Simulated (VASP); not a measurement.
Write the native input for VASP 6.6.1 that does the following.

```yaml
Task: relaxation of the atoms
Functional: PBEsol
Potentials_or_basis: VASP PAW PBE potentials, release 64 (Rh_pv, Al)
Cutoff: 520 eV
k_mesh: 13 × 9 × 1
Occupations: methfessel-paxton, width 0.1 eV
Spin: no spin polarisation
Dipole_correction: yes
Further_INCAR_settings: ALGO = Normal; EDIFF = 1e-06; IBRION = 2; EDIFFG = -0.01; NSW = 90
```

The structure of AlRh lies in POSCAR:

```
AlRh
1.0
    2.9717100000      0.0000000000      0.0000000000
    0.0000000000      4.2026325400      0.0000000000
    0.0000000000      0.0000000000     20.3039406300
Rh Al
4 4
Direct
    0.0000000000      0.0000000000      0.3447606600
    0.0000000000      0.5000000000      0.4482519100
    0.0000000000      0.0000000000      0.5517480900
    0.0000000000      0.5000000000      0.6552393400
    0.5000000000      0.5000000000      0.3447606600
    0.5000000000      0.0000000000      0.4482519100
    0.5000000000      0.5000000000      0.5517480900
    0.5000000000      0.0000000000      0.6552393400
```

The cell was built by a generator and needn't be a form met in nature.

The input as run:

INCAR

```
SYSTEM = AlRh
PREC = Accurate
ENCUT = 520
EDIFF = 1E-6
ISMEAR = 1
SIGMA = 0.1
LREAL = .False.
LASPH = .True.
NELM = 120
ALGO = Normal
ISIF = 2
LWAVE = .False.
LCHARG = .False.
LDIPOL = .True.
IDIPOL = 3
DIPOL = 0.5 0.5 0.500
GGA = PS
IBRION = 2
NSW = 90
EDIFFG = -0.01
KPAR = 2
```

KPOINTS

```
regular mesh
0
Gamma
  13 9 1
  0 0 0
```

Potentials or basis: VASP PAW PBE potentials, release 64 (Rh_pv, Al).

Command:

```bash
$ cat potpaw_PBE.64/Rh_pv/POTCAR potpaw_PBE.64/Al/POTCAR > POTCAR
$ mpirun -np 2 vasp_std > vasp.out
```

Results of the run:

```json
{"Energy gained by relaxing": "15.1 meV/atom", "Ionic steps": "8", "Largest force after relaxing": "0.010 eV/Å", "Band gap on the k mesh": "none (metal or under the smearing width)"}
```

Caveat: the PAW data sets were made with another functional, which shifts forces and pressure a little.

Wall time 11 min on 2 MPI ranks on AMD EPYC 9R14 (Zen 4) (shared host), peak memory 0.52 GiB a rank.
